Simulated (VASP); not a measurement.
These are PBEsol GGA, VASP's PBE PAW potentials (set 64) (plane waves; VASP) values and carry that method's errors. For the first row: Settings: 520 eV cut-off, 13×13×6 Γ-centred mesh, tetrahedra with Blöchl corrections, potentials Ta_pv C.

| system | energy (eV/atom) |
|---|---|
| TaC (relaxed from the NiAs structure, space group P6_3/mmc) | -11.3942 |
| Ta (bcc) | -12.5464 |
| C (graphite) | -9.6457 |

The references are the elements' solids at the same level; no temperature or zero-point terms are added.    Without a dispersion term in the relaxation, distances and binding between the weakly bound layers, chains or molecules are unreliable, and so is what depends on them.

The NiAs-type cell of TaC is hypothetical: the real compound has the rocksalt structure. What is the formation energy per atom of TaC in this NiAs-type structure?

The references average (2×(-12.5464) + 2×(-9.6457))/4 = -11.0960 eV, so the formation energy is -11.3942 − (-11.0960) = -0.298 eV/atom.
